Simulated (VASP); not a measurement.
# RbNbBr3 (Pm-3m) in VASP: a series of runs

One crystal, RbNbBr3, is run at these levels: PBE; tasks: single point, relaxation of cell and atoms.

Program: VASP 6.6.1. These are calculated values, not measurements. Logs are shortened: lines on timing, memory, paths and dates and some standing lists are left out, and cuts for length are marked.

### Step 1. Starting point

Symmetry: Pm-3m, No. 221, cubic system. Conventional cell: a = 5.322 Å, b = 5.322 Å, c = 5.322 Å, α = 90.00°, β = 90.00°, γ = 90.00°. Rb (site symmetry m-3m) has 12 Br at 3.76 Å as nearest neighbours. Around Nb (site symmetry m-3m) lie 6 Br at 2.66 Å. Br (site symmetry 4/mmm) has 2 Nb at 2.66 Å as nearest neighbours.

The cell was built by a generator and needn't be a form met in nature.

### Step 2. Single point, PBE

INCAR

```
SYSTEM = RbNbBr3
PREC     = Accurate       ! precision mode
ENCUT    = 520            ! plane-wave cutoff, eV
EDIFF    = 1E-6           ! SCF threshold, eV
ISMEAR   = -1             ! smearing method
SIGMA    = 0.02           ! smearing width, eV
LREAL    = .False.        ! projectors in reciprocal space
LASPH    = .True.         ! aspherical terms in the spheres
NELM     = 60             ! most SCF steps
ALGO     = Normal         ! electronic algorithm
ISIF     = 2              ! what is computed and relaxed
LWAVE    = .False.        ! write WAVECAR
LCHARG   = .False.        ! write CHGCAR
GGA      = PE             ! functional
NBANDS   = 30             ! bands
```

KPOINTS

```
regular mesh
0
Gamma
  4 4 4
  0 0 0
```

POSCAR

```
RbNbBr3
1.0
    5.3224542997      0.0000000000      0.0000000000
    0.0000000000      5.3224542997      0.0000000000
    0.0000000000      0.0000000000      5.3224542997
Rb Nb Br
1 1 3
Direct
    0.0000000000      0.0000000000      0.0000000000
    0.5000000000      0.5000000000      0.5000000000
    0.5000000000      0.5000000000      0.0000000000
    0.5000000000      0.0000000000      0.5000000000
    0.0000000000      0.5000000000      0.5000000000
```

Potentials or basis: VASP PAW PBE potentials, release 64 (Rb_sv, Nb_sv, Br).

Command:

```sh
$ cat potpaw_PBE.64/Rb_sv/POTCAR potpaw_PBE.64/Nb_sv/POTCAR potpaw_PBE.64/Br/POTCAR > POTCAR
$ mpirun -np 1 vasp_std > vasp.out
```

OUTCAR:

```text
SYSTEM = RbNbBr3
   PREC = Accurate
   ENCUT = 520
   EDIFF = 1E-6
   ISMEAR = -1
   LREAL = .False.
   LASPH = .True.
   NELM = 60
   ISIF = 2
   GGA = PE

 ion  position               nearest neighbor table
   1  0.000  0.000  0.000-   3 3.76   4 3.76   5 3.76   4 3.76   5 3.76   3 3.76   5 3.76   5 3.76
                             3 3.76   4 3.76   4 3.76   3 3.76
   2  0.500  0.500  0.500-   3 2.66   4 2.66   5 2.66   3 2.66   4 2.66   5 2.66
   3  0.500  0.500  0.000-   2 2.66   2 2.66   1 3.76   1 3.76   1 3.76   1 3.76
   4  0.500  0.000  0.500-   2 2.66   2 2.66   1 3.76   1 3.76   1 3.76   1 3.76
   5  0.000  0.500  0.500-   2 2.66   2 2.66   1 3.76   1 3.76   1 3.76   1 3.76

  LATTYP: Found a simple cubic cell.
 ALAT       =     5.3224542997

  Lattice vectors:

 A1 = (   5.3224542997,   0.0000000000,   0.0000000000)
 A2 = (   0.0000000000,   5.3224542997,   0.0000000000)
 A3 = (   0.0000000000,   0.0000000000,   5.3224542997)

Analysis of symmetry for initial positions (statically):
=====================================================================
 Subroutine PRICEL returns:
 Original cell was already a primitive cell.

 Routine SETGRP: Setting up the symmetry group for a
 simple cubic supercell.

 Subroutine GETGRP returns: Found 48 space group operations
[... 9 lines left out ...]

 Routine SETGRP: Setting up the symmetry group for a
 simple cubic supercell.

 Subroutine GETGRP returns: Found 48 space group operations
[... 11 lines left out ...]
                                     Primitive cell

  volume of cell :     150.7773

  direct lattice vectors                    reciprocal lattice vectors
     5.322454300  0.000000000  0.000000000     0.187883248  0.000000000  0.000000000
     0.000000000  5.322454300  0.000000000     0.000000000  0.187883248  0.000000000
     0.000000000  0.000000000  5.322454300     0.000000000  0.000000000  0.187883248

  length of vectors
     5.322454300  5.322454300  5.322454300     0.187883248  0.187883248  0.187883248

  position of ions in fractional coordinates (direct lattice)
     0.000000000  0.000000000  0.000000000
     0.500000000  0.500000000  0.500000000
     0.500000000  0.500000000  0.000000000
     0.500000000  0.000000000  0.500000000
     0.000000000  0.500000000  0.500000000

  ion indices of the primitive-cell ions
   primitive index   ion index
                 1           1
                 2           2
                 3           3
                 4           4
                 5           5

----------------------------------------------------------------------------------------

 KPOINTS: regular mesh

Automatic generation of k-mesh.
 Grid dimensions read from file:
 generate k-points for:    4    4    4

 Generating k-lattice:

  Cartesian coordinates                     Fractional coordinates (reciprocal lattice)
     0.046970812  0.000000000  0.000000000     0.250000000  0.000000000  0.000000000
     0.000000000  0.046970812  0.000000000     0.000000000  0.250000000  0.000000000
     0.000000000  0.000000000  0.046970812     0.000000000  0.000000000  0.250000000

  Length of vectors
     0.046970812  0.046970812  0.046970812

  Shift w.r.t. Gamma in fractional coordinates (k-lattice)
     0.000000000  0.000000000  0.000000000

 Subroutine IBZKPT returns following result:
 ===========================================

 Found     10 irreducible k-points:

 Following reciprocal coordinates:
            Coordinates               Weight
  0.000000  0.000000  0.000000      1.000000
  0.250000  0.000000  0.000000      6.000000
  0.500000  0.000000  0.000000      3.000000
  0.250000  0.250000  0.000000     12.000000
  0.500000  0.250000  0.000000     12.000000
  0.500000  0.500000  0.000000      3.000000
  0.250000  0.250000  0.250000      8.000000
  0.500000  0.250000  0.250000     12.000000
  0.500000  0.500000  0.250000      6.000000
  0.500000  0.500000  0.500000      1.000000
   k-points           NKPTS =     10   k-points in BZ     NKDIM =     10   number of bands    NBANDS=     30
   number of dos      NEDOS =    301   number of ions     NIONS =      5
   total plane-waves  NPLWV =  64000
   dimension x,y,z NGX =    40 NGY =   40 NGZ =   40
   dimension x,y,z NGXF=    80 NGYF=   80 NGZF=   80
   ions per type =               1   1   3
   NGX,Y,Z   is equivalent  to a cutoff of  12.49, 12.49, 12.49 a.u.
   NGXF,Y,Z  is equivalent  to a cutoff of  24.99, 24.99, 24.99 a.u.
 SYSTEM =  RbNbBr3
   PREC   = accura    normal or accurate (medium, high low for compatibility)
   ISTART =      0    job   : 0-new  1-cont  2-samecut
   ICHARG =      2    charge: 1-file 2-atom 10-const
   ISPIN  =      1    spin polarized calculation?
   LNONCOLLINEAR =      F non collinear calculations
   LSORBIT =      F    spin-orbit coupling
   LASPH  =      T    aspherical Exc in radial PAW
   ENCUT  =  520.0 eV  38.22 Ry    6.18 a.u.   9.90  9.90  9.90*2*pi/ulx,y,z
   NELM   =     60;   NELMIN=  2; NELMDL= -5     # of ELM steps
   EDIFF  = 0.1E-05   stopping-criterion for ELM
   LREAL  =      F    real-space projection
   EDIFFG = 0.1E-04   stopping-criterion for IOM
   NSW    =      0    number of steps for IOM
   IBRION =     -1    ionic relax: 0-MD 1-quasi-New 2-CG
   NFREE  =      0    steps in history (QN), initial steepest desc. (CG)
   ISIF   =      2    stress and relaxation
   ISYM   =      2    0-nonsym 1-usesym 2-fastsym
   POTIM  = 0.5000    time-step for ionic-motion
   TEBEG  =    0.0;   TEEND  =   0.0 temperature during run
   PSTRESS=    0.0 pullay stress
   NELECT =      43.0000    total number of electrons
   NUPDOWN=      -1.0000    fix difference up-down
   EMIN   =  10.00;   EMAX   =-10.00  energy-range for DOS
   EFERMI =   0.00;   METHOD = LEGACY
   ISMEAR =    -1;   SIGMA  =   0.02  broadening in eV -4-tet -1-fermi 0-gaus
   EFERMI_NEDOS =   21; number of points for ismear=-14 and -15
   IALGO  =     38    algorithm
   IMIX   =      4    mixing-type and parameters
     AMIX     =   0.40;   BMIX     =  1.00
     AMIX_MAG =   1.60;   BMIX_MAG =  1.00
  volume/ion in A,a.u.               =      30.16       203.50
  Fermi-wavevector in a.u.,A,eV,Ry     =   1.077587  2.036344 15.799002  1.161194
  Thomas-Fermi vector in A             =   2.213503
   LORBIT       =      0    0 simple, 1 ext, 2 COOP (PROOUT), +10 PAW based schemes
   GGA     = PE    functional components
   LHFCALC =     F    Hartree Fock is set to
   AEXX    =    0.0000 exact exchange contribution
   IVDW    =     0    specifies the selected vdW correction
   LEPSILON=     F    determine dielectric tensor
   LRPA    =     F    only Hartree local field effects (RPA)
 non-spin polarized calculation
  energy-cutoff  :      520.00
  volume of cell :      150.78
 maximum number of plane-waves:      4076
 NGX is ok and might be reduce to    40
   NGX = 19   NGY = 19   NGZ = 19

 number of electron      42.9999991 magnetization

 Free energy of the ion-electron system (eV)
  ---------------------------------------------------
  ext. energy  EPLUGINS =         0.00000000
  ---------------------------------------------------
  free energy    TOTEN  =       -20.08149608 eV

  energy without entropy =      -20.06907125  energy(sigma->0) =      -20.07528367

 E-fermi :   4.1092     XC(G=0):  -8.6079

 val. band max:        4.0879089261   @ k =   0.5000   0.2500   0.2500
 cond. band min:       4.1114852001   @ k =   0.2500   0.2500   0.2500
 fundamental gap:      0.0235762741
 Fermi energy:         4.1091525083

 k-point     1 :       0.0000    0.0000    0.0000
  band No.  band energies     occupation
      1     -51.7122      2.00000
      2     -27.8364      2.00000
      3     -27.8364      2.00000
      4     -27.8364      2.00000
      5     -24.0815      2.00000
      6     -12.9596      2.00000
[... 22 lines left out ...]
     29       6.9234      0.00000
     30       8.8662      0.00000

 k-point     2 :       0.2500    0.0000    0.0000
  band No.  band energies     occupation
      1     -51.7122      2.00000
      2     -27.8396      2.00000
      3     -27.8364      2.00000
      4     -27.8364      2.00000
      5     -24.0810      2.00000
      6     -12.8799      2.00000
[... 22 lines left out ...]
     29       7.7175      0.00000
     30       8.7371      0.00000

 k-point     3 :       0.5000    0.0000    0.0000
  band No.  band energies     occupation
      1     -51.7122      2.00000
      2     -27.8428      2.00000
      3     -27.8363      2.00000
      4     -27.8363      2.00000
      5     -24.0806      2.00000
      6     -12.7993      2.00000
[... 22 lines left out ...]
     29       8.6074      0.00000
     30       9.8854      0.00000

 k-point     4 :       0.2500    0.2500    0.0000
  band No.  band energies     occupation
      1     -51.7122      2.00000
      2     -27.8395      2.00000
      3     -27.8395      2.00000
      4     -27.8363      2.00000
      5     -24.0806      2.00000
      6     -12.7932      2.00000
[... 22 lines left out ...]
     29       8.1679      0.00000
     30       8.9124      0.00000

 k-point     5 :       0.5000    0.2500    0.0000
  band No.  band energies     occupation
      1     -51.7122      2.00000
      2     -27.8427      2.00000
      3     -27.8394      2.00000
      4     -27.8362      2.00000
      5     -24.0802      2.00000
      6     -12.7028      2.00000
[... 22 lines left out ...]
     29       8.9442      0.00000
     30       9.4512      0.00000

 k-point     6 :       0.5000    0.5000    0.0000
  band No.  band energies     occupation
      1     -51.7122      2.00000
      2     -27.8426      2.00000
      3     -27.8426      2.00000
      4     -27.8361      2.00000
      5     -24.0798      2.00000
      6     -12.5936      2.00000
[... 22 lines left out ...]
     29       8.9073      0.00000
     30       9.4519      0.00000

 k-point     7 :       0.2500    0.2500    0.2500
  band No.  band energies     occupation
      1     -51.7122      2.00000
      2     -27.8394      2.00000
      3     -27.8394      2.00000
      4     -27.8394      2.00000
      5     -24.0802      2.00000
      6     -12.7024      2.00000
[... 22 lines left out ...]
     29       8.3182      0.00000
     30       9.1878      0.00000

 k-point     8 :       0.5000    0.2500    0.2500
  band No.  band energies     occupation
      1     -51.7122      2.00000
      2     -27.8426      2.00000
      3     -27.8393      2.00000
      4     -27.8393      2.00000
      5     -24.0798      2.00000
      6     -12.6061      2.00000
[... 22 lines left out ...]
     29       8.6973      0.00000
     30       9.2214      0.00000

 k-point     9 :       0.5000    0.5000    0.2500
  band No.  band energies     occupation
      1     -51.7122      2.00000
      2     -27.8425      2.00000
      3     -27.8425      2.00000
      4     -27.8392      2.00000
      5     -24.0794      2.00000
      6     -12.4965      2.00000
[... 22 lines left out ...]
     29       8.2508      0.00000
     30       9.6756      0.00000

 k-point    10 :       0.5000    0.5000    0.5000
  band No.  band energies     occupation
      1     -51.7122      2.00000
      2     -27.8424      2.00000
      3     -27.8424      2.00000
      4     -27.8424      2.00000
      5     -24.0791      2.00000
      6     -12.3949      2.00000
[... 22 lines left out ...]
     29       8.2527      0.00000
     30      10.1150      0.00000

------------------------ aborting loop because EDIFF is reached ----------------------------------------

  FORCE on cell =-STRESS in cart. coord.  units (eV):
  Direction    XX          YY          ZZ          XY          YZ          ZX
  --------------------------------------------------------------------------------------
  -------------------------------------------------------------------------------------
  Total       -0.0295635     -0.0295635     -0.0295635     -0.0000000     -0.0000000      0.0000000
  in kB       -0.3141449     -0.3141449     -0.3141449     -0.0000000     -0.0000000      0.0000000
  external PRESSURE =      -0.3141449 kB  Pullay stress =       0.0000000 kB

 VOLUME and BASIS-vectors are now :
 -----------------------------------------------------------------------------
  energy-cutoff  :      520.00
  volume of cell :      150.78
      direct lattice vectors                 reciprocal lattice vectors
     5.322454300  0.000000000  0.000000000     0.187883248  0.000000000  0.000000000
     0.000000000  5.322454300  0.000000000     0.000000000  0.187883248  0.000000000
     0.000000000  0.000000000  5.322454300     0.000000000  0.000000000  0.187883248

 POSITION                                       TOTAL-FORCE (eV/Angst)
 -----------------------------------------------------------------------------------
      0.00000      0.00000      0.00000         0.000000      0.000000      0.000000
      2.66123      2.66123      2.66123         0.000000      0.000000      0.000000
      2.66123      2.66123      0.00000         0.000000      0.000000      0.000000
      2.66123      0.00000      2.66123         0.000000      0.000000      0.000000
      0.00000      2.66123      2.66123         0.000000      0.000000      0.000000
 -----------------------------------------------------------------------------------
    total drift:                                0.000000      0.000000     -0.000000

  FREE ENERGIE OF THE ION-ELECTRON SYSTEM (eV)
  ---------------------------------------------------
  free  energy   TOTEN  =       -20.0814960810 eV

  energy  without entropy=      -20.0690712549  energy(sigma->0) =      -20.07528367
```

It took 35 s on 1 thread of AMD EPYC 9R45 (Zen 5), shared host; peak memory 0.22 GiB.

What came out:

```yaml
Free_energy: -20.0815 eV
Pressure: 0.0 GPa
Band_gap_on_the_k_mesh: none (metal or under the smearing width)
```

Levels at points of the mesh, in eV from the Fermi level:
| k point | band 18 | band 19 | band 20 | band 21 | band 22 | band 23 | band 24 | band 25 |
| --- | --- | --- | --- | --- | --- | --- | --- | --- |
| (0.00, 0.00, 0.00) | -3.74 | -3.74 | -3.74 | -1.07 | -1.07 | -1.07 | 0.20 | 0.20 |
| (0.50, 0.00, 0.00) | -4.38 | -3.93 | -3.93 | -1.01 | 0.20 | 0.27 | 0.27 | 1.04 |
| (0.50, 0.50, 0.00) | -4.53 | -4.53 | -3.35 | 0.29 | 0.29 | 0.54 | 0.79 | 4.14 |
| (0.50, 0.50, 0.50) | -3.33 | -3.33 | -3.33 | 0.85 | 0.85 | 0.85 | 2.52 | 3.12 |

Caveat: an odd number of electrons without spin polarisation forces a metal; a magnetic or distorted state may lie lower.

### Step 3. Relaxation of cell and atoms, PBE

This run uses another cell than the first one, of 36.32 Å³/atom, 1.204 times its volume.

INCAR

```
SYSTEM = RbNbBr3
PREC     = Accurate       ! precision mode
ENCUT    = 600            ! plane-wave cutoff, eV
EDIFF    = 1E-7           ! SCF threshold, eV
ISMEAR   = -1             ! smearing method
SIGMA    = 0.02           ! smearing width, eV
LREAL    = .FALSE.        ! projectors in reciprocal space
LASPH    = .TRUE.         ! aspherical terms in the spheres
NELM     = 80             ! most SCF steps
ALGO     = Normal         ! electronic algorithm
ISIF     = 3              ! what is computed and relaxed
LWAVE    = .FALSE.        ! write WAVECAR
LCHARG   = .FALSE.        ! write CHGCAR
GGA      = PE             ! functional
IBRION   = 2              ! ionic algorithm
NSW      = 100            ! ionic steps
EDIFFG   = -0.01          ! ionic threshold
```

KPOINTS

```
Automatic mesh
0
G
  4 4 4
  0 0 0
```

POSCAR: that of step 2 with these lines changed.

```diff
@@ -2,5 +2,5 @@
 1.0
-    5.3224542997      0.0000000000      0.0000000000
-    0.0000000000      5.3224542997      0.0000000000
-    0.0000000000      0.0000000000      5.3224542997
+    5.6628000000      0.0000000000      0.0000000000
+    0.0000000000      5.6628000000      0.0000000000
+    0.0000000000      0.0000000000      5.6628000000
 Rb Nb Br
```

Potentials or basis: VASP PAW PBE potentials, release 64 (Rb_sv, Nb_sv, Br).

Command:

```sh
$ cat potpaw_PBE.64/Rb_sv/POTCAR potpaw_PBE.64/Nb_sv/POTCAR potpaw_PBE.64/Br/POTCAR > POTCAR
$ mpirun -np 1 vasp_std > vasp.out
```

Run time: 3.1 min. Hardware: 1 thread of AMD EPYC 9R45 (Zen 5), shared host; peak memory 0.34 GiB.

It converged, with:

| Quantity | Value |
| --- | --- |
| Free energy | -20.0835 eV |
| Relaxed volume | 30.09 Å³/atom |
| Relaxed cell | a = 5.319 Å, b = 5.319 Å, c = 5.319 Å, α = 90.00°, β = 90.00°, γ = 90.00° |
| Space group after relaxing (to 0.05 Å) | Pm-3m (No. 221) |
| Energy gained by relaxing | 101.6 meV/atom |
| Ionic steps | 4 |
| Pressure after relaxing | 0.0 GPa |
| Band gap on the k mesh | none (metal or under the smearing width) |

The path:
| step | energy change (eV) | largest force (eV/Å) | pressure (GPa) | volume (Å³) |
| --- | --- | --- | --- | --- |
| 1 | 0.0000 | 0.0000 | -4.36 | 181.59 |
| 2 | -0.4811 | 0.0000 | -1.35 | 156.83 |
| 3 | -0.5081 | 0.0000 | -0.09 | 151.04 |
| 4 | -0.5082 | 0.0000 | 0.05 | 150.47 |

Final structure:
```xyz
5
Lattice="5.3188 0.0000 0.0000 0.0000 5.3188 0.0000 0.0000 0.0000 5.3188" Properties=species:S:1:pos:R:3 pbc="T T T"
Rb    0.0000    0.0000    0.0000
Nb    2.6594    2.6594    2.6594
Br    2.6594    2.6594    0.0000
Br    2.6594    0.0000    2.6594
Br    0.0000    2.6594    2.6594
```

Levels at points of the mesh, in eV from the Fermi level:
```tsv
k point	band 17	band 18	band 19	band 20	band 21	band 22	band 23	band 24	band 25
(0.00, 0.00, 0.00)	-4.14	-3.74	-3.74	-3.74	-1.07	-1.07	-1.07	0.20	0.20
(0.50, 0.00, 0.00)	-4.82	-4.39	-3.93	-3.93	-1.02	0.20	0.28	0.28	1.04
(0.50, 0.50, 0.00)	-4.90	-4.54	-4.54	-3.35	0.29	0.29	0.54	0.79	4.15
(0.50, 0.50, 0.50)	-5.81	-3.33	-3.33	-3.33	0.86	0.86	0.86	2.52	3.12
```

Caveat: the volume moved by over 15 % at a fixed basis, so the end points are rough; an odd number of electrons without spin polarisation forces a metal; a magnetic or distorted state may lie lower.
